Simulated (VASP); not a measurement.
# W2CN4 (P-6m2) in VASP: further runs

W2CN4 is run at these levels: PBE; tasks: single point, relaxation of cell and atoms.

Everything below comes from runs of VASP 6.6.1. Logs are shortened: lines on timing, memory, paths and dates and some standing lists are left out, and cuts for length are marked.

**1. The cell of the first run**

It takes space group P-6m2 (No. 187, hexagonal). Conventional cell: a = 2.962 Å, b = 2.962 Å, c = 11.621 Å, α = 90.00°, β = 90.00°, γ = 120.00°. W (site symmetry 3m) has 6 N at 2.00 to 2.25 Å within 2.7 Å. C (site symmetry -6m2) has 2 N at 1.26 Å within 1.7 Å. N (site symmetry 3m) has 3 W at 2.00 Å and 1 N at 2.50 Å within 2.7 Å. N (site symmetry 3m) has 1 C at 1.26 Å within 1.7 Å.

**2. Single point, PBE**

INCAR

```
PREC = Accurate
ENCUT = 600
EDIFF = 1E-6
ISMEAR = 0
SIGMA = 0.15
LREAL = False
LASPH = True
NELM = 120
ALGO = Normal
ISIF = 2
LWAVE = False
LCHARG = False
GGA = PE
NBANDS = 35
GGA_COMPAT = False
```

KPOINTS

```
regular mesh
0
Gamma
  5 5 1
```

POSCAR

```
W2CN4
1.0
    2.9621823464      0.0000000000      0.0000000000
   -1.4810911732      2.5653251626      0.0000000000
    0.0000000000      0.0000000000     11.6213752603
W C N
2 1 4
Direct
    0.3333333333      0.6666666667      0.7663032152
    0.3333333333      0.6666666667      0.2336967848
    0.0000000000      0.0000000000      0.0000000000
    0.0000000000      0.0000000000      0.6766141785
    0.0000000000      0.0000000000      0.8919959672
    0.0000000000      0.0000000000      0.1080040328
    0.0000000000      0.0000000000      0.3233858215
```

Potentials or basis: VASP PAW PBE potentials, release 64 (W_sv, C, N).

Run with:

```sh
cat potpaw_PBE.64/W_sv/POTCAR potpaw_PBE.64/C/POTCAR potpaw_PBE.64/N/POTCAR > POTCAR
mpirun -np 1 vasp_std > vasp.out
```

OUTCAR:

```text
PREC = Accurate
   ENCUT = 600
   EDIFF = 1E-6
   ISMEAR = 0
   LREAL = False
   LASPH = True
   NELM = 120
   ISIF = 2
   GGA = PE

 ion  position               nearest neighbor table
   1  0.333  0.667  0.766-   4 2.00   4 2.00   4 2.00   5 2.25   5 2.25   5 2.25
   2  0.333  0.667  0.234-   7 2.00   7 2.00   7 2.00   6 2.25   6 2.25   6 2.25
   3  0.000  0.000  0.000-   5 1.26   6 1.26
   4  0.000  0.000  0.677-   1 2.00   1 2.00   1 2.00
   5  0.000  0.000  0.892-   3 1.26   1 2.25   1 2.25   1 2.25
   6  0.000  0.000  0.108-   3 1.26   2 2.25   2 2.25   2 2.25
   7  0.000  0.000  0.323-   2 2.00   2 2.00   2 2.00

  LATTYP: Found a hexagonal cell.
 ALAT       =     2.9621823464
 C/A-ratio  =     3.9232477617

  Lattice vectors:

 A1 = (   2.9621823464,   0.0000000000,   0.0000000000)
 A2 = (  -1.4810911732,   2.5653251626,   0.0000000000)
 A3 = (   0.0000000000,   0.0000000000,  11.6213752603)

Analysis of symmetry for initial positions (statically):
=====================================================================
 Subroutine PRICEL returns:
 Original cell was already a primitive cell.

 Routine SETGRP: Setting up the symmetry group for a
 hexagonal supercell.

 Subroutine GETGRP returns: Found 12 space group operations
 (whereof 12 operations were pure point group operations)
 out of a pool of 24 trial point group operations.

The static configuration has the point symmetry D_3h.

Analysis of symmetry for dynamics (positions and initial velocities):
=====================================================================
 Subroutine PRICEL returns:
 Original cell was already a primitive cell.

 Routine SETGRP: Setting up the symmetry group for a
 hexagonal supercell.

 Subroutine GETGRP returns: Found 12 space group operations
 (whereof 12 operations were pure point group operations)
 out of a pool of 24 trial point group operations.

The dynamic configuration has the point symmetry D_3h.

 Subroutine INISYM returns: Found 12 space group operations
 (whereof 12 operations are pure point group operations),
 and found     1 'primitive' translations

----------------------------------------------------------------------------------------

                                     Primitive cell

  volume of cell :      88.3104

  direct lattice vectors                    reciprocal lattice vectors
     2.962182346  0.000000000  0.000000000     0.337588941  0.194907066  0.000000000
    -1.481091173  2.565325163  0.000000000     0.000000000  0.389814131  0.000000000
     0.000000000  0.000000000 11.621375260     0.000000000  0.000000000  0.086048336

  length of vectors
     2.962182346  2.962182346 11.621375260     0.389814131  0.389814131  0.086048336

  position of ions in fractional coordinates (direct lattice)
     0.333333333  0.666666667  0.766303215
     0.333333333  0.666666667  0.233696785
     0.000000000  0.000000000  0.000000000
     0.000000000  0.000000000  0.676614179
     0.000000000  0.000000000  0.891995967
     0.000000000  0.000000000  0.108004033
     0.000000000  0.000000000  0.323385821

  ion indices of the primitive-cell ions
   primitive index   ion index
                 1           1
                 2           2
                 3           3
                 4           4
                 5           5
                 6           6
                 7           7

----------------------------------------------------------------------------------------

 KPOINTS: regular mesh

Automatic generation of k-mesh.
 Grid dimensions read from file:
 generate k-points for:    5    5    1

 Generating k-lattice:

  Cartesian coordinates                     Fractional coordinates (reciprocal lattice)
     0.067517788  0.038981413  0.000000000     0.200000000  0.000000000  0.000000000
     0.000000000  0.077962826  0.000000000     0.000000000  0.200000000  0.000000000
     0.000000000  0.000000000  0.086048336     0.000000000  0.000000000  1.000000000

  Length of vectors
     0.077962826  0.077962826  0.086048336

  Shift w.r.t. Gamma in fractional coordinates (k-lattice)
     0.000000000  0.000000000  0.000000000

 Subroutine IBZKPT returns following result:
 ===========================================

 Found      5 irreducible k-points:

 Following reciprocal coordinates:
            Coordinates               Weight
  0.000000  0.000000  0.000000      1.000000
  0.200000  0.000000  0.000000      6.000000
  0.400000  0.000000  0.000000      6.000000
  0.200000  0.200000  0.000000      6.000000
  0.400000  0.200000  0.000000      6.000000
   k-points           NKPTS =      5   k-points in BZ     NKDIM =      5   number of bands    NBANDS=     35
   number of dos      NEDOS =    301   number of ions     NIONS =      7
   total plane-waves  NPLWV =  55296
   dimension x,y,z NGX =    24 NGY =   24 NGZ =   96
   dimension x,y,z NGXF=    48 NGYF=   48 NGZF=  192
   ions per type =               2   1   4
   NGX,Y,Z   is equivalent  to a cutoff of  13.47, 13.47, 13.73 a.u.
   NGXF,Y,Z  is equivalent  to a cutoff of  26.94, 26.94, 27.47 a.u.
 SYSTEM =  unknown system
   PREC   = accura    normal or accurate (medium, high low for compatibility)
   ISTART =      0    job   : 0-new  1-cont  2-samecut
   ICHARG =      2    charge: 1-file 2-atom 10-const
   ISPIN  =      1    spin polarized calculation?
   LNONCOLLINEAR =      F non collinear calculations
   LSORBIT =      F    spin-orbit coupling
   LASPH  =      T    aspherical Exc in radial PAW
   ENCUT  =  600.0 eV  44.10 Ry    6.64 a.u.   5.92  5.92 23.21*2*pi/ulx,y,z
   NELM   =    120;   NELMIN=  2; NELMDL= -5     # of ELM steps
   EDIFF  = 0.1E-05   stopping-criterion for ELM
   LREAL  =      F    real-space projection
   EDIFFG = 0.1E-04   stopping-criterion for IOM
   NSW    =      0    number of steps for IOM
   IBRION =     -1    ionic relax: 0-MD 1-quasi-New 2-CG
   NFREE  =      0    steps in history (QN), initial steepest desc. (CG)
   ISIF   =      2    stress and relaxation
   ISYM   =      2    0-nonsym 1-usesym 2-fastsym
   POTIM  = 0.5000    time-step for ionic-motion
   TEBEG  =    0.0;   TEEND  =   0.0 temperature during run
   PSTRESS=    0.0 pullay stress
   NELECT =      52.0000    total number of electrons
   NUPDOWN=      -1.0000    fix difference up-down
   EMIN   =  10.00;   EMAX   =-10.00  energy-range for DOS
   EFERMI =   0.00;   METHOD = LEGACY
   ISMEAR =     0;   SIGMA  =   0.15  broadening in eV -4-tet -1-fermi 0-gaus
   EFERMI_NEDOS =   21; number of points for ismear=-14 and -15
   IALGO  =     38    algorithm
   IMIX   =      4    mixing-type and parameters
     AMIX     =   0.40;   BMIX     =  1.00
     AMIX_MAG =   1.60;   BMIX_MAG =  1.00
  volume/ion in A,a.u.               =      12.62        85.14
  Fermi-wavevector in a.u.,A,eV,Ry     =   1.372162  2.593010 25.617435  1.882828
  Thomas-Fermi vector in A             =   2.497794
   LORBIT       =      0    0 simple, 1 ext, 2 COOP (PROOUT), +10 PAW based schemes
   GGA     = PE    functional components
   LHFCALC =     F    Hartree Fock is set to
   AEXX    =    0.0000 exact exchange contribution
   IVDW    =     0    specifies the selected vdW correction
   LEPSILON=     F    determine dielectric tensor
   LRPA    =     F    only Hartree local field effects (RPA)
 non-spin polarized calculation
 Gauss-broadening in eV      SIGMA  =   0.15
  energy-cutoff  :      600.00
  volume of cell :       88.31
 maximum number of plane-waves:      2960
 NGX is ok and might be reduce to    24
   NGX = 11   NGY = 11   NGZ = 47

 number of electron      52.0000006 magnetization

 Free energy of the ion-electron system (eV)
  ---------------------------------------------------
  ext. energy  EPLUGINS =         0.00000000
  ---------------------------------------------------
  free energy    TOTEN  =       -67.37773060 eV

  energy without entropy =      -67.33384132  energy(sigma->0) =      -67.35578596

 E-fermi :   5.6734     XC(G=0): -10.5842

 val. band max:        5.6334903948   @ k =   0.0000   0.0000   0.0000
 cond. band min:       5.6985809259   @ k =   0.4000   0.0000   0.0000
 fundamental gap:      0.0650905310
 Fermi energy:         5.6733891717

 k-point     1 :       0.0000    0.0000    0.0000
  band No.  band energies     occupation
      1     -69.5206      2.00000
      2     -69.5206      2.00000
      3     -33.8662      2.00000
      4     -33.8659      2.00000
      5     -33.4216      2.00000
      6     -33.4216      2.00000
[... 27 lines left out ...]
     34      10.1422      0.00000
     35      10.2048      0.00000

 k-point     2 :       0.2000    0.0000    0.0000
  band No.  band energies     occupation
      1     -69.5046      2.00000
      2     -69.5046      2.00000
      3     -33.8232      2.00000
      4     -33.8230      2.00000
      5     -33.6759      2.00000
      6     -33.6758      2.00000
[... 27 lines left out ...]
     34      10.5711      0.00000
     35      10.6545      0.00000

 k-point     3 :       0.4000    0.0000    0.0000
  band No.  band energies     occupation
      1     -69.4786      2.00000
      2     -69.4786      2.00000
      3     -34.0720      2.00000
      4     -34.0719      2.00000
      5     -33.7481      2.00000
      6     -33.7479      2.00000
[... 27 lines left out ...]
     34       9.9043      0.00000
     35      11.2103      0.00000

 k-point     4 :       0.2000    0.2000    0.0000
  band No.  band energies     occupation
      1     -69.4836      2.00000
      2     -69.4836      2.00000
      3     -33.9364      2.00000
      4     -33.9364      2.00000
      5     -33.7614      2.00000
      6     -33.7612      2.00000
[... 27 lines left out ...]
     34      10.2353      0.00000
     35      11.2144      0.00000

 k-point     5 :       0.4000    0.2000    0.0000
  band No.  band energies     occupation
      1     -69.4706      2.00000
      2     -69.4706      2.00000
      3     -34.0566      2.00000
      4     -34.0565      2.00000
      5     -33.7398      2.00000
      6     -33.7398      2.00000
[... 27 lines left out ...]
     34      10.9672      0.00000
     35      11.4015      0.00000

------------------------ aborting loop because EDIFF is reached ----------------------------------------

  FORCE on cell =-STRESS in cart. coord.  units (eV):
  Direction    XX          YY          ZZ          XY          YZ          ZX
  --------------------------------------------------------------------------------------
  -------------------------------------------------------------------------------------
  Total        0.4968404      0.4968404      0.5719394     -0.0000000      0.0000000     -0.0000000
  in kB        9.0139629      9.0139629     10.3764512     -0.0000000      0.0000000     -0.0000000
  external PRESSURE =       9.4681257 kB  Pullay stress =       0.0000000 kB

 VOLUME and BASIS-vectors are now :
 -----------------------------------------------------------------------------
  energy-cutoff  :      600.00
  volume of cell :       88.31
      direct lattice vectors                 reciprocal lattice vectors
     2.962182346  0.000000000  0.000000000     0.337588941  0.194907066  0.000000000
    -1.481091173  2.565325163  0.000000000     0.000000000  0.389814131  0.000000000
     0.000000000  0.000000000 11.621375260     0.000000000  0.000000000  0.086048336

 POSITION                                       TOTAL-FORCE (eV/Angst)
 -----------------------------------------------------------------------------------
     -0.00000      1.71022      8.90550         0.000000     -0.000000      0.101355
     -0.00000      1.71022      2.71588         0.000000      0.000000     -0.101355
      0.00000      0.00000      0.00000        -0.000000     -0.000000      0.000000
      0.00000      0.00000      7.86319         0.000000      0.000000     -0.142153
      0.00000      0.00000     10.36622        -0.000000     -0.000000     -0.007560
      0.00000      0.00000      1.25516        -0.000000     -0.000000      0.007560
      0.00000      0.00000      3.75819         0.000000     -0.000000      0.142153
 -----------------------------------------------------------------------------------
    total drift:                                0.000000     -0.000000     -0.000000

  FREE ENERGIE OF THE ION-ELECTRON SYSTEM (eV)
  ---------------------------------------------------
  free  energy   TOTEN  =       -67.3777306015 eV

  energy  without entropy=      -67.3338413231  energy(sigma->0) =      -67.35578596
```

It took 28 s on 1 thread of AMD EPYC (Zen 3), shared host; peak memory 0.2 GiB.

What came out:

| Property | Result |
| --- | --- |
| Free energy | -67.3777 eV |
| Pressure | 0.9 GPa |
| Largest force | 0.142 eV/Å |
| Band gap on the k mesh | 0.07 eV (least direct gap 0.39 eV) |

Forces in eV/Å, atoms in the order of the input:
```
W    0.000  0.000  0.101
W    0.000  0.000 -0.101
C    0.000  0.000  0.000
N    0.000  0.000 -0.142
N    0.000  0.000 -0.008
N    0.000  0.000  0.008
N    0.000  0.000  0.142
```

Levels at points of the mesh, in eV from the valence-band top:
```
           k point  band 22  band 23  band 24  band 25  band 26  band 27  band 28  band 29  band 30  band 31
(0.00, 0.00, 0.00)    -4.73    -3.53    -3.53     0.00     0.00     1.44     1.53     1.53     1.83     2.35
```

Caveat: the k points lie up to 0.54 Å⁻¹ apart; spin-orbit coupling is left out, which moves the levels of the heavy elements; this functional lacks dispersion, which binds layers or chains, so the pressure and a relaxed spacing across them are unreliable. A k mesh can miss the band edges.

(Part 1 of 2 ends here.)
